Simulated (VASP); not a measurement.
# DyTe (Fm-3m) in VASP: single point with PBEsol+U

Aim: the single point of DyTe with PBEsol+U.

Everything below comes from runs of VASP 6.6.1. Logs are shortened: lines on timing, memory, paths and dates and some standing lists are left out, and cuts for length are marked.

## Step 1: The cell of the first run

It takes space group Fm-3m (No. 225, cubic). The conventional cell has a = 6.092 Å, b = 6.092 Å, c = 6.092 Å, α = 90.00°, β = 90.00°, γ = 90.00°. Within 4.0 Å of Dy (site symmetry m-3m) lie 6 Te at 3.05 Å. Within 4.0 Å of Te (site symmetry m-3m) lie 6 Dy at 3.05 Å.

## Step 2: Single point, PBEsol+U, collinear spin, ferromagnetic start

The input, INCAR:

```
SYSTEM = DyTe
PREC = Accurate
ENCUT = 600
EDIFF = 1E-6
ISMEAR = 0
SIGMA = 0.05
LREAL = .False.
LASPH = .True.
NELM = 200
ALGO = Normal
ISIF = 2
LWAVE = .False.
LCHARG = .False.
ISPIN = 2
MAGMOM = 4.25 -0.03
LORBIT = 11
NUPDOWN = 3.75
LMAXMIX = 6
LDAU = .True.
LDAUTYPE = 1
LDAUL = 3 -1
LDAUU = 3 0
LDAUJ = 0.9 0
LDAUPRINT = 1
GGA = PS
NBANDS = 24
GGA_COMPAT = .False.
```

The input, KPOINTS:

```
regular mesh
0
Gamma
  5 5 5
  0 0 0
```

The input, POSCAR:

```
DyTe
1.0
    0.0000000000      3.0459985100      3.0459985100
    3.0459985100      0.0000000000      3.0459985100
    3.0459985100      3.0459985100      0.0000000000
Dy Te
1 1
Direct
    0.5000000000      0.5000000000      0.5000000000
    0.0000000000      0.0000000000      0.0000000000
```

Potentials or basis: VASP PAW PBE potentials, release 64 (Dy, Te).

Launch:

```console
cat potpaw_PBE.64/Dy/POTCAR potpaw_PBE.64/Te/POTCAR > POTCAR
mpirun -np 1 vasp_std > vasp.out
```

OUTCAR:

```text
SYSTEM = DyTe
   PREC = Accurate
   ENCUT = 600
   EDIFF = 1E-6
   ISMEAR = 0
   LREAL = .False.
   LASPH = .True.
   NELM = 200
   ISIF = 2
   ISPIN = 2
   LORBIT = 11
   NUPDOWN = 3.75
   GGA = PS

 ion  position               nearest neighbor table
   1  0.500  0.500  0.500-   2 3.05   2 3.05   2 3.05   2 3.05   2 3.05   2 3.05
   2  0.000  0.000  0.000-   1 3.05   1 3.05   1 3.05   1 3.05   1 3.05   1 3.05

  LATTYP: Found a face centered cubic cell.
 ALAT       =     6.0919970200

  Lattice vectors:

 A1 = (   0.0000000000,   3.0459985100,   3.0459985100)
 A2 = (   3.0459985100,   0.0000000000,   3.0459985100)
 A3 = (   3.0459985100,   3.0459985100,   0.0000000000)

Analysis of symmetry for initial positions (statically):
=====================================================================
 Subroutine PRICEL returns:
 Original cell was already a primitive cell.

 Routine SETGRP: Setting up the symmetry group for a
 face centered cubic supercell.

 Subroutine GETGRP returns: Found 48 space group operations
 (whereof 48 operations were pure point group operations)
 out of a pool of 48 trial point group operations.

The static configuration has the point symmetry O_h .

Analysis of symmetry for dynamics (positions and initial velocities):
=====================================================================
 Subroutine PRICEL returns:
 Original cell was already a primitive cell.

 Routine SETGRP: Setting up the symmetry group for a
 face centered cubic supercell.

 Subroutine GETGRP returns: Found 48 space group operations
 (whereof 48 operations were pure point group operations)
 out of a pool of 48 trial point group operations.

The dynamic configuration has the point symmetry O_h .

Analysis of structural, dynamic, and magnetic symmetry:
=====================================================================
 Subroutine PRICEL returns:
[... 172 lines left out ...]
  o =  0.9625  v =  0.0000  0.0000  0.0000  0.0000  0.0000  0.0000  0.0000  0.0000  0.0000 -0.0000  0.0000  0.0129 -0.9999  0.0100      0.0000  0.0000  0.0000  0.0000  0.0000  0.0000  0.0000  0.0000  0.0000  0.0000  0.0000  0.0000  0.0000  0.0000
  o =  0.9870  v = -0.0010 -0.0000 -0.0008 -0.9971 -0.0467 -0.0000  0.0603  0.0000  0.0000  0.0000  0.0000  0.0000  0.0000  0.0000      0.0000  0.0000  0.0000  0.0000  0.0000  0.0000  0.0000  0.0000  0.0000  0.0000  0.0000  0.0000  0.0000  0.0000
  o =  0.9870  v =  0.7906 -0.0000  0.6124 -0.0015  0.0014 -0.0000 -0.0018  0.0000  0.0000  0.0000  0.0000  0.0000  0.0000  0.0000      0.0000  0.0000  0.0000  0.0000  0.0000  0.0000  0.0000  0.0000  0.0000  0.0000  0.0000  0.0000  0.0000  0.0000
  o =  0.9870  v = -0.0018 -0.0000 -0.0014 -0.0763  0.6106  0.0000 -0.7883  0.0000  0.0000  0.0000  0.0000  0.0000  0.0000  0.0000      0.0000  0.0000  0.0000  0.0000  0.0000  0.0000  0.0000  0.0000  0.0000  0.0000  0.0000  0.0000  0.0000  0.0000
  o =  0.9874  v =  0.0000  1.0000  0.0000 -0.0000  0.0000 -0.0000 -0.0000  0.0000  0.0000  0.0000  0.0000  0.0000  0.0000  0.0000      0.0000  0.0000  0.0000  0.0000  0.0000  0.0000  0.0000  0.0000  0.0000  0.0000  0.0000  0.0000  0.0000  0.0000

 number of electron      25.9999997 magnetization       3.7499992

 Free energy of the ion-electron system (eV)
  ---------------------------------------------------
  ext. energy  EPLUGINS =         0.00000000
  ---------------------------------------------------
  free energy    TOTEN  =       -14.80855604 eV

  energy without entropy =      -14.80070272  energy(sigma->0) =      -14.80462938

 E-fermi :   6.2357     XC(G=0): -10.2980

 val. band max:        6.0236970214   @ k =   0.2000   0.2000   0.0000
 cond. band min:       5.1386856303   @ k =   0.4000   0.4000   0.0000
 fundamental gap:     -0.8850113911
 Fermi energy:         5.1137214654

 spin component 1

 k-point     1 :       0.0000    0.0000    0.0000
  band No.  band energies     occupation
      1     -39.9461      1.00000
      2     -16.1036      1.00000
      3     -16.1036      1.00000
      4     -16.1036      1.00000
      5      -6.7533      1.00000
      6       2.8219      1.00000
[... 259 lines left out ...]
     23      14.0811      0.00000
     24      15.4154      0.00000
 Fermi energy:         6.2357314924

 spin component 2

 k-point     1 :       0.0000    0.0000    0.0000
  band No.  band energies     occupation
      1     -38.2411      1.00000
      2     -14.8990      1.00000
      3     -14.8990      1.00000
      4     -14.8990      1.00000
      5      -6.7594      1.00000
      6       4.3051      1.00000
[... 259 lines left out ...]
     23      14.3889      0.00000
     24      15.6595      0.00000

------------------------ aborting loop because EDIFF is reached ----------------------------------------

  FORCE on cell =-STRESS in cart. coord.  units (eV):
  Direction    XX          YY          ZZ          XY          YZ          ZX
  --------------------------------------------------------------------------------------
  -------------------------------------------------------------------------------------
  Total        1.6991255      1.6991255      1.6991255     -0.0000000     -0.0000000     -0.0000000
  in kB       48.1633838     48.1633838     48.1633838     -0.0000000     -0.0000000     -0.0000000
  external PRESSURE =      48.1633838 kB  Pullay stress =       0.0000000 kB

 VOLUME and BASIS-vectors are now :
 -----------------------------------------------------------------------------
  energy-cutoff  :      600.00
  volume of cell :       56.52
      direct lattice vectors                 reciprocal lattice vectors
     0.000000000  3.045998510  3.045998510    -0.164149785  0.164149785  0.164149785
     3.045998510  0.000000000  3.045998510     0.164149785 -0.164149785  0.164149785
     3.045998510  3.045998510  0.000000000     0.164149785  0.164149785 -0.164149785

 POSITION                                       TOTAL-FORCE (eV/Angst)
 -----------------------------------------------------------------------------------
      3.04600      3.04600      3.04600         0.000000     -0.000000      0.000000
      0.00000      0.00000      0.00000        -0.000000      0.000000     -0.000000
 -----------------------------------------------------------------------------------
    total drift:                                0.000000      0.000000      0.000000

  FREE ENERGIE OF THE ION-ELECTRON SYSTEM (eV)
  ---------------------------------------------------
  free  energy   TOTEN  =       -14.8085560353 eV

  energy  without entropy=      -14.8007027236  energy(sigma->0) =      -14.80462938

 total charge

# of ion       s       p       d       f       tot
--------------------------------------------------
    1        2.066   5.870   0.412   9.609  17.957
    2        1.340   2.186   0.028   0.000   3.553
--------------------------------------------------
tot          3.406   8.056   0.440   9.609  21.510

 magnetization (x)

# of ion       s       p       d       f       tot
--------------------------------------------------
    1        0.001  -0.049  -0.006   3.808   3.753
    2       -0.003  -0.021  -0.004   0.000  -0.027
--------------------------------------------------
tot         -0.002  -0.070  -0.010   3.808   3.726
```

OSZICAR:

```text
N       E                     dE             d eps       ncg     rms          rms(c)
DAV:   1     0.164332995424E+03    0.16433E+03   -0.96373E+03  1400   0.552E+03
DAV:   2     0.136175769739E+02   -0.15072E+03   -0.14145E+03  1408   0.601E+02
[... 20 lines left out ...]
DAV:  23    -0.148084965429E+02   -0.93920E-04   -0.49576E-05  1704   0.117E-01    0.331E-01
DAV:  24    -0.148085565483E+02   -0.60005E-04   -0.67316E-04  1272   0.736E-01    0.902E-02
DAV:  25    -0.148085564874E+02    0.60942E-07   -0.41950E-05  1456   0.470E-02    0.661E-02
DAV:  26    -0.148085528695E+02    0.36178E-05   -0.11171E-05  1440   0.863E-02    0.427E-02
DAV:  27    -0.148085549016E+02   -0.20321E-05   -0.30623E-06   960   0.488E-02    0.214E-02
DAV:  28    -0.148085559438E+02   -0.10422E-05   -0.13131E-06   616   0.279E-02    0.137E-02
DAV:  29    -0.148085560353E+02   -0.91520E-07   -0.58860E-07   544   0.205E-02
   1 F= -.14808556E+02 E0= -.14804629E+02  d E =-.785331E-02  mag=     3.7500
```

stdout:

```text
POSCAR found type information on POSCAR DyTe
 POSCAR found :  2 types and       2 ions
 scaLAPACK will be used
 -----------------------------------------------------------------------------
|                                                                             |
|                                                                             |
|     You enforced a specific xc type in the INCAR file but a different       |
|     I HOPE YOU KNOW WHAT YOU ARE DOING!                                     |
|                                                                             |
 -----------------------------------------------------------------------------

 LDA part: xc-table for (Slater+PW92), standard interpolation
 POSCAR, INCAR and KPOINTS ok, starting setup
 FFT: planning ... GRIDC
 FFT: planning ... GRID_SOFT
 FFT: planning ... GRID
 WAVECAR not read
 entering main loop
```

Wall time 1.9 min (1 thread of Intel Xeon 8481C, shared host); peak memory 0.27 GiB.

What came out:

* Free energy: -14.8086 eV
* Pressure: 4.8 GPa
* Net moment: 3.75 μB per cell
* Site moments: Dy +3.75; Te -0.03 μB
* Valence electrons inside the program's atomic spheres: Dy 17.96; Te 3.55

Eigenvalues of the final occupation matrices:
```tsv
site	spin	trace	eigenvalues
site 1 f	1	6.71	0.92 0.92 0.92 0.99 0.99 0.99 0.99
site 1 f	2	2.90	0.00 0.01 0.01 0.01 0.96 0.96 0.96
```

Caveat: the magnetic or orbital state may not be the lowest; the cell stands under pressure; the PAW data sets were made with another functional, which shifts forces and pressure a little; spin-orbit coupling is left out, which moves the levels of the heavy elements; the total moment is fixed, so each spin has its own Fermi level and the state may be an excited one. The state reached can hang on the start; a lower one may exist.
